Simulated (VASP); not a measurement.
These are PBE GGA, VASP's PBE PAW potentials (set 64) (plane waves; VASP) values and carry that method's errors.

VASP ran on this input.

POSCAR:
```
Mo16S
1.0
  6.3028336772   0.0000000000   0.0000000000
  3.1514168386   4.4567767125   0.0000000000
  0.0000000000   0.0000000000  20.6914616290
Mo S
16 1
Cartesian
  6.3142550768   2.2205192663   7.0846403227
  3.1527105964   2.2255713003   7.0901412367
  4.7258315001   0.0028170559   7.0901412367
  1.5642870197   0.0078690900   7.0846403227
  6.3013986424   0.0038094388   9.2135718299
  6.3052875333   4.4526260491   9.2147839937
  1.5771434541   2.2245789174   9.2135718299
  4.7246714018   2.2325390197   9.2147839937
  6.3029854832   2.2094668429  11.4766208766
  3.1635316328   2.2467213826  11.4579446205
  7.8664273023   4.4384436862  11.4579446205
  1.5755566133   0.0189215134  11.4766208766
  3.1396702843   4.3777022051  13.6797161028
  6.2677791643   4.4362609428  13.5919093548
  7.8902886508   2.3074628637  13.6797161028
  4.7621797708   2.2489041260  13.5919093548
  7.0906878868   1.1141941781  15.5447321077
```

**KPOINTS**
```
Automatic mesh
0
Gamma
5 6 1
0 0 0
```

INCAR:
```
# general
SYSTEM =Mo16S
PREC   =Normal
ENCUT  =400
LREAL  =F
LASPH  =T

# electronic loop
EDIFF  =1E-6
NELM   =100
NELMIN =4
ALGO   =Normal
LMAXMIX=4

# smearing
ISMEAR =1
SIGMA  =0.1

# functional
GGA    =PE

# output
LWAVE  =F
LCHARG =F
LORBIT =11
LVHAR  =T

# other
LDIPOL =T
IDIPOL =3
DIPOL  =0.5 0.5 0.5
```

POTCAR, in this order: Mo S (PBE.64 set). Program: vasp_std. Read from the step before: WAVECAR.

Output

File OSZICAR:
```
       N       E                     dE             d eps       ncg     rms          rms(c)
DAV:   1    -0.171869573807E+03   -0.17187E+03   -0.18346E-02  3704   0.444E-01    0.272E-01
DAV:   2    -0.172276623818E+03   -0.40705E+00   -0.21316E+00  3752   0.476E+00    0.278E+00
DAV:   3    -0.171860141169E+03    0.41648E+00   -0.16183E+00  3880   0.428E+00    0.166E-01
DAV:   4    -0.171865403831E+03   -0.52627E-02   -0.62062E-02  3152   0.543E-01    0.773E-02
DAV:   5    -0.171865591747E+03   -0.18792E-03   -0.48941E-03  3072   0.182E-01    0.356E-02
DAV:   6    -0.171865614875E+03   -0.23128E-04   -0.55374E-04  2864   0.656E-02    0.265E-02
DAV:   7    -0.171865611352E+03    0.35238E-05   -0.86123E-05  3368   0.220E-02    0.207E-02
DAV:   8    -0.171865606641E+03    0.47104E-05   -0.17080E-05  2696   0.110E-02    0.159E-02
DAV:   9    -0.171865600487E+03    0.61544E-05   -0.11665E-05  2432   0.120E-02    0.840E-03
DAV:  10    -0.171865598926E+03    0.15607E-05   -0.70067E-06  2440   0.831E-03    0.317E-03
DAV:  11    -0.171865598798E+03    0.12830E-06   -0.78421E-07  1552   0.400E-03
   1 F= -.17186560E+03 E0= -.17186781E+03  d E =0.663670E-02
```

**OUTCAR**
```
------------------------ aborting loop because EDIFF is reached ----------------------------------------
  FORCE on cell =-STRESS in cart. coord.  units (eV):
  Direction    XX          YY          ZZ          XY          YZ          ZX
  --------------------------------------------------------------------------------------
  Total      -12.4987929     -8.1324432     -0.3290211      1.3283287      0.0000000      0.0000000
  in kB      -34.4532949    -22.4173219     -0.9069566      3.6615777      0.0000000      0.0000000
  external PRESSURE =     -19.2591911 kB  Pullay stress =       0.0000000 kB
  volume of cell :      581.23
      direct lattice vectors                 reciprocal lattice vectors
     6.302833677  0.000000000  0.000000000     0.158658796 -0.112188703  0.000000000
     3.151416839  4.456776712  0.000000000     0.000000000  0.224377406  0.000000000
     0.000000000  0.000000000 20.691461629     0.000000000  0.000000000  0.048329114
 POSITION                                       TOTAL-FORCE (eV/Angst)
 -----------------------------------------------------------------------------------
      6.31426      2.22052      7.08464        -0.000238      0.000483      0.000522
      3.15271      2.22557      7.09014         0.000345      0.003664      0.000115
      4.72583      0.00282      7.09014        -0.000345     -0.003664      0.000115
      1.56429      0.00787      7.08464         0.000238     -0.000483      0.000522
      6.30140      0.00381      9.21357        -0.001689     -0.009698      0.008473
      6.30529      4.45263      9.21478         0.000072     -0.005993      0.011444
      1.57714      2.22458      9.21357         0.001689      0.009698      0.008473
      4.72467      2.23254      9.21478        -0.000072      0.005993      0.011444
      6.30299      2.20947     11.47662        -0.004139      0.003520      0.000768
      3.16353      2.24672     11.45794         0.002983     -0.012134     -0.003501
      7.86643      4.43844     11.45794        -0.002983      0.012134     -0.003501
      1.57556      0.01892     11.47662         0.004139     -0.003520      0.000768
      3.13967      4.37770     13.67972         0.000729      0.002472     -0.013206
      6.26778      4.43626     13.59191        -0.002705     -0.000884      0.004012
      7.89029      2.30746     13.67972        -0.000729     -0.002472     -0.013206
      4.76218      2.24890     13.59191         0.002705      0.000884      0.004012
      0.78785      1.11419     15.54473        -0.000000      0.000000     -0.017253
 -----------------------------------------------------------------------------------
    total drift:                                0.000000      0.000000     -0.002753
  FREE ENERGIE OF THE ION-ELECTRON SYSTEM (eV)
  ---------------------------------------------------
  free  energy   TOTEN  =      -171.8655987978 eV

  energy  without entropy=     -171.8722355012  energy(sigma->0) =     -171.86781103

 total charge

# of ion       s       p       d       tot
------------------------------------------
    1        0.514   0.410   4.291   5.215
    2        0.514   0.411   4.295   5.221
    3        0.514   0.411   4.295   5.221
    4        0.514   0.410   4.291   5.215
    5        0.529   0.563   4.343   5.434
    6        0.528   0.562   4.341   5.431
    7        0.529   0.563   4.343   5.434
    8        0.528   0.562   4.341   5.431
    9        0.523   0.555   4.329   5.407
   10        0.525   0.558   4.324   5.407
   11        0.525   0.558   4.324   5.407
   12        0.523   0.555   4.329   5.407
   13        0.508   0.501   4.345   5.354
   14        0.498   0.410   4.309   5.216
   15        0.508   0.501   4.345   5.354
   16        0.498   0.410   4.309   5.216
   17        1.361   2.308   0.000   3.669
--------------------------------------------------
tot          9.637  10.247  69.153  89.038
```
(Selected blocks of OUTCAR.)

File OUTCAR:
```
 val. band max:        0.6221825244   @ k =   0.4000   0.0000   0.0000

 cond. band min:       0.6621958264   @ k =  -0.4000   0.1667   0.0000


 Fermi energy:         0.6275636358

 k-point     1 :       0.0000    0.0000    0.0000
  band No.  band energies     occupation
      1     -12.0959      2.00000
      2      -6.1220      2.00000
      3      -4.9380      2.00000
      4      -4.6370      2.00000
      5      -4.5750      2.00000
      6      -4.4940      2.00000
      7      -4.4554      2.00000
      8      -4.4313      2.00000
      9      -4.4276      2.00000
     10      -4.3694      2.00000
     11      -4.3623      2.00000
     12      -4.2703      2.00000
     13      -4.0116      2.00000
     14      -3.7393      2.00000
     15      -3.6364      2.00000
     16      -3.5934      2.00000
     17      -3.4274      2.00000
     18      -3.4151      2.00000
     19      -3.3536      2.00000
     20      -2.8895      2.00000
     21      -2.8093      2.00000
     22      -2.6910      2.00000
     23      -2.6589      2.00000
     24      -2.6156      2.00000
     25      -2.5688      2.00000
     26      -2.4790      2.00000
     27      -2.4417      2.00000
     28      -2.3912      2.00000
     29      -2.1764      2.00000
     30      -2.1427      2.00000
     31      -2.0476      2.00000
     32      -1.5781      2.00000
     33      -1.3194      2.00000
     34      -1.2619      2.00000
     35      -1.0893      2.00000
     36      -0.9401      2.00000
     37      -0.8417      2.00000
     38      -0.7389      2.00000
     39      -0.6660      2.00000
     40      -0.4573      2.00000
     41      -0.4460      2.00000
     42      -0.3310      2.00000
     43      -0.1221      2.00000
     44       0.0595      2.00000
     45       0.1706      2.00000
     46       0.8383     -0.01112
     47       1.0155     -0.00000
     48       1.2480     -0.00000
     49       1.3115     -0.00000
     50       1.4638     -0.00000
     51       1.5407     -0.00000
...
```

The cell is a thin slab with vacuum, built from Mo (bcc): (110) face, S adsorbed on the short-bridge site. Symmetry cancels the sideways forces on S there, so its small forces don't show that this site is stable.
